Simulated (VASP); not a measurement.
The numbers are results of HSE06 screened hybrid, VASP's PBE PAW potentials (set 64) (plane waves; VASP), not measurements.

The input files of a VASP run:

**POSCAR**
```
C64H
1
    7.1465551590     0.0000000000     0.0000000000
    0.0000000000     7.1465551590     0.0000000000
    0.0000000000     0.0000000000     7.1465551590
C H
64 1
Direct
  0.4996822771   0.9991509006   0.9992374670
  0.6258674885   0.1229843116   0.1231350297
  0.7497382207   0.2491894562   0.9992699073
  0.8744951349   0.3744001386   0.1242431900
  0.7497476501   0.9991273933   0.2492581406
  0.8744858671   0.1240960367   0.3744257764
  0.9994266436   0.9994005843   0.9995169289
  0.1244366984   0.1243596349   0.1244917482
  0.2491941100   0.2490648070   0.9984476380
  0.3744957546   0.3743395148   0.1209958650
  0.4998040178   0.4996766527   0.9984500697
  0.6245527662   0.6244399193   0.1244646226
  0.7495300490   0.7493824841   0.9994791504
  0.8744960921   0.8743754288   0.1246763898
  0.2492071966   0.9983250152   0.2491937716
  0.3745055891   0.1207225570   0.3744990983
  0.5001001263   0.2488196282   0.2489737914
  0.6281058753   0.3743543750   0.3744610500
  0.7506242966   0.4997018982   0.2491753728
  0.8744896889   0.6246964551   0.3744984184
  0.4998206293   0.9982787643   0.4998143510
  0.6245478649   0.1243248134   0.6245155026
  0.7506058859   0.2490727675   0.4997705984
  0.8745016493   0.3743555803   0.6248036392
  0.7495040987   0.9994074842   0.7494607712
  0.8744755300   0.1245878707   0.8745087511
  0.9992515148   0.4996127131   0.9992617872
  0.1231079643   0.6257521148   0.1231688521
  0.2492632667   0.7496215239   0.9993219949
  0.3744949216   0.8744074243   0.1242216532
  0.9983546071   0.2490807509   0.2491920238
  0.1207734101   0.3743731439   0.3745196470
  0.2489362062   0.4999116014   0.2489903632
  0.3745079921   0.6280025144   0.3745044953
  0.4998231361   0.7505135797   0.2491824660
  0.6248235857   0.8743982038   0.3744688052
  0.9992555622   0.9991743644   0.4996904555
  0.1230856367   0.1229939299   0.6259467380
  0.2489294756   0.2488334187   0.5001188878
  0.3744822800   0.3743776773   0.6282441336
  0.5000456564   0.4999139523   0.5000528495
  0.6258417266   0.6257110736   0.6258406906
  0.7497175388   0.7496230142   0.4996812976
  0.8744747080   0.8744229682   0.6242746157
  0.2492574656   0.9991326207   0.7497758577
  0.3744681748   0.1240991176   0.8745341424
  0.4997925361   0.2490582675   0.7506253947
  0.6247729346   0.3743641317   0.8745259926
  0.7497153913   0.4995520194   0.7497460710
  0.8744924966   0.6242042932   0.8744901207
  0.9992555882   0.7496430292   0.2493107128
  0.1242314792   0.8744091071   0.3745097509
  0.9983795256   0.4996967531   0.4998421083
  0.1244504658   0.6244414786   0.6245379375
  0.2491997107   0.7504732973   0.4998348485
  0.3744992726   0.8743700771   0.6247965274
  0.9992429834   0.2491902165   0.7497874030
  0.1242069901   0.3744041776   0.8745514638
  0.2491617486   0.4997034873   0.7506604399
  0.3744905152   0.6246693311   0.8745665238
  0.4996799736   0.7495980441   0.7497540734
  0.6243392127   0.8743906705   0.8744864270
  0.9994471720   0.7494245206   0.7495038051
  0.1246153855   0.8743991358   0.8745546882
  0.3738575875   0.3741307827   0.3752519156
```

File KPOINTS:
```
Automatic mesh
0
Gamma
1 1 1
0 0 0
```

**INCAR**
```
AEXX = 0.25
ALGO = Normal
EDIFF = 1E-5
ENCUT = 400
GGA = PE
HFSCREEN = 0.2
ISIF = 0
ISMEAR = 0
ISPIN = 2
ISYM = 0
LASPH = T
LCHARG = F
LHFCALC = T
LORBIT = 10
LREAL = Auto
LWAVE = F
MAGMOM = 65*0.0154
NELM = 50
NELMIN = 4
NUPDOWN = 1
PREC = Normal
PRECFOCK = Fast
SIGMA = 0.05
SYSTEM = C64H
```

POTCAR, in this order: C H (PBE.64 set). Program: vasp_gam. Read from the step before: WAVECAR.

Output of the run:

### OSZICAR
```
       N       E                     dE             d eps       ncg     rms          rms(c)
DAV:   1    -0.669132905285E+03   -0.66913E+03   -0.85176E+00   648   0.801E+00    0.404E+00
DAV:   2    -0.669158261204E+03   -0.25356E-01   -0.12349E-01   704   0.812E-01    0.245E+00
DAV:   3    -0.669141077742E+03    0.17183E-01   -0.13453E-02   736   0.298E-01    0.133E+00
DAV:   4    -0.669136102067E+03    0.49757E-02   -0.42747E-03   736   0.174E-01    0.706E-01
DAV:   5    -0.669134758118E+03    0.13439E-02   -0.10681E-03   736   0.885E-02    0.377E-01
DAV:   6    -0.669134373679E+03    0.38444E-03   -0.25716E-04   720   0.447E-02    0.202E-01
DAV:   7    -0.669134261579E+03    0.11210E-03   -0.63409E-05   710   0.230E-02    0.109E-01
DAV:   8    -0.669134228394E+03    0.33185E-04   -0.14862E-05   438   0.119E-02    0.606E-02
DAV:   9    -0.669134218925E+03    0.94689E-05   -0.56372E-06   414   0.809E-03
   1 F= -.66913422E+03 E0= -.66913422E+03  d E =-.186937E-10  mag=     1.0000
```

**OUTCAR**
```
------------------------ aborting loop because EDIFF is reached ----------------------------------------
  volume of cell :      365.00
      direct lattice vectors                 reciprocal lattice vectors
     7.146555159  0.000000000  0.000000000     0.139927556  0.000000000  0.000000000
     0.000000000  7.146555159  0.000000000     0.000000000  0.139927556  0.000000000
     0.000000000  0.000000000  7.146555159     0.000000000  0.000000000  0.139927556
 POSITION                                       TOTAL-FORCE (eV/Angst)
 -----------------------------------------------------------------------------------
      3.57101      7.14049      7.14111        -0.001826     -0.008343      0.001751
      4.47280      0.87891      0.87999        -0.035314      0.043388      0.029147
      5.35805      1.78085      7.14134        -0.003715      0.000950     -0.001986
      6.24963      2.67567      0.88791         0.001905      0.002511     -0.020280
      5.35811      7.14032      1.78134        -0.001774     -0.004264      0.008675
      6.24956      0.88686      2.67585         0.004109     -0.005939      0.020142
      7.14246      7.14227      7.14310         0.005457     -0.010858     -0.007951
      0.88929      0.88874      0.88969         0.002929      0.002537     -0.003795
      1.78088      1.77996      7.13546         0.000222      0.010903      0.016598
      2.67635      2.67524      0.86470         0.004026      0.007461      0.018579
      3.57188      3.57097      7.13548        -0.007930     -0.006261      0.015425
      4.46340      4.46259      0.88949         0.001537     -0.000719     -0.000358
      5.35656      5.35550      7.14283        -0.004428      0.006113     -0.006546
      6.24963      6.24877      0.89101         0.001739      0.004424     -0.011778
      1.78097      7.13458      1.78088        -0.000753      0.002634      0.008972
      2.67642      0.86275      2.67638         0.004512      0.035384      0.007558
      3.57399      1.77820      1.77930         0.052533     -0.075137     -0.069949
      4.48879      2.67534      2.67611        -0.030829      0.008384      0.010009
      5.36438      3.57115      1.78075        -0.024875     -0.004233      0.008791
      6.24959      4.46443      2.67637         0.004398      0.005591      0.008327
      3.57200      7.13425      3.57195        -0.007812      0.008274     -0.009622
      4.46337      0.88849      4.46313        -0.003727      0.013677      0.005214
      5.36425      1.78001      3.57164        -0.017074     -0.002220     -0.001377
      6.24967      2.67535      4.46519        -0.002488      0.009723      0.009306
      5.35637      7.14232      5.35606         0.001443     -0.012955      0.012651
      6.24949      0.89037      6.24973         0.002376     -0.012341      0.002882
      7.14121      3.57051      7.14128        -0.003632     -0.012636      0.003237
      0.87980      4.47197      0.88023         0.036498     -0.032210      0.029980
      1.78137      5.35721      7.14171         0.005978      0.003450     -0.009974
      2.67635      6.24900      0.88776         0.001252      0.000072     -0.008166
      7.13480      1.78007      1.78086         0.020913      0.006311      0.005495
      0.86311      2.67548      2.67653         0.034269      0.003331      0.004866
      1.77904      3.57265      1.77942        -0.069093      0.066241     -0.067692
      2.67644      4.48805      2.67642        -0.002257     -0.030545      0.002269
      3.57201      5.36359      1.78080        -0.007690     -0.020115      0.003122
      4.46534      6.24893      2.67616        -0.000928     -0.000754      0.010737
      7.14123      7.14065      3.57107        -0.005862     -0.008333     -0.006959
      0.87964      0.87898      4.47336         0.030518      0.030492     -0.037427
      1.77899      1.77830      3.57413        -0.066622     -0.069824      0.054263
      2.67626      2.67551      4.48978         0.001278      0.004359     -0.033594
      3.57360      3.57266      3.57366         0.062129      0.062596      0.062713
      4.47261      4.47168      4.47261        -0.033100     -0.029367     -0.029453
      5.35790      5.35722      3.57100         0.000426     -0.000616     -0.007080
      6.24948      6.24911      4.46141         0.004474     -0.005037      0.023333
      1.78133      7.14036      5.35831         0.006434     -0.005699      0.002310
      2.67616      0.88688      6.24991         0.006417     -0.009281     -0.003412
      3.57179      1.77991      5.36439        -0.002388     -0.000000     -0.010691
      4.46497      2.67541      6.24985         0.010562      0.005635      0.002799
      5.35788      3.57008      5.35810        -0.000070     -0.004420     -0.004127
      6.24961      4.46091      6.24959        -0.001058      0.015867      0.000474
      7.14124      5.35737      1.78171        -0.001801     -0.000952      0.005748
      0.88783      6.24901      2.67645        -0.007712     -0.000177      0.003683
      7.13497      3.57111      3.57215         0.009548     -0.004285     -0.010071
      0.88939      4.46261      4.46329         0.002063      0.000830      0.011720
      1.78092      5.36330      3.57210        -0.000469     -0.008538     -0.013218
      2.67638      6.24873      4.46514        -0.000428      0.004062      0.016721
      7.14115      1.78085      5.35840        -0.001250      0.001412     -0.001781
      0.88765      2.67570      6.25003        -0.007106     -0.000551     -0.000165
      1.78065      3.57116      5.36464         0.005893     -0.003654     -0.014009
      2.67632      4.46423      6.25014        -0.002306      0.012162     -0.003089
      3.57099      5.35704      5.35816        -0.003430      0.000976     -0.002232
      4.46187      6.24888      6.24957         0.009866      0.000498     -0.000393
      7.14260      5.35580      5.35637        -0.001223     -0.000971      0.001429
      0.89057      6.24894      6.25005        -0.002021     -0.001223     -0.005138
      2.67179      2.67375      2.68176         0.027286      0.012208     -0.026616
 -----------------------------------------------------------------------------------
    total drift:                                0.081083      0.105069      0.066842
  FREE ENERGIE OF THE ION-ELECTRON SYSTEM (eV)
  ---------------------------------------------------
  free  energy   TOTEN  =      -669.1342189250 eV

  energy  without entropy=     -669.1342189250  energy(sigma->0) =     -669.13421893

  exchange ACFDT corr.  =         0.00000000  see jH, gK, PRB 81, 115126

 total charge

# of ion       s       p       d       tot
------------------------------------------
    1        0.830   1.755   0.000   2.585
    2        0.835   1.751   0.000   2.587
    3        0.830   1.755   0.000   2.585
    4        0.831   1.754   0.000   2.585
    5        0.830   1.756   0.000   2.586
    6        0.831   1.754   0.000   2.585
    7        0.830   1.751   0.000   2.581
    8        0.832   1.748   0.000   2.580
    9        0.830   1.756   0.000   2.586
   10        0.835   1.738   0.000   2.573
   11        0.830   1.756   0.000   2.586
   12        0.832   1.748   0.000   2.579
   13        0.830   1.751   0.000   2.581
   14        0.830   1.754   0.000   2.584
   15        0.830   1.756   0.000   2.586
   16        0.835   1.737   0.000   2.573
   17        0.830   1.728   0.000   2.558
   18        0.835   1.738   0.000   2.573
   19        0.830   1.756   0.000   2.586
   20        0.831   1.754   0.000   2.585
   21        0.830   1.756   0.000   2.586
   22        0.832   1.748   0.000   2.580
   23        0.830   1.756   0.000   2.586
...
```
(Selected blocks of OUTCAR.)

The supercell is sampled at Γ alone, which is coarse: total energies, pressure and levels can be off, energies of defects by several tenths of an eV.

The cell is a supercell with a defect, built from C (diamond): H_i, neutral, with H near the tetrahedral site. This site is metastable: neutral H in diamond is lower in energy at the bond centre. The cell's shape comes from a PBE relaxation.
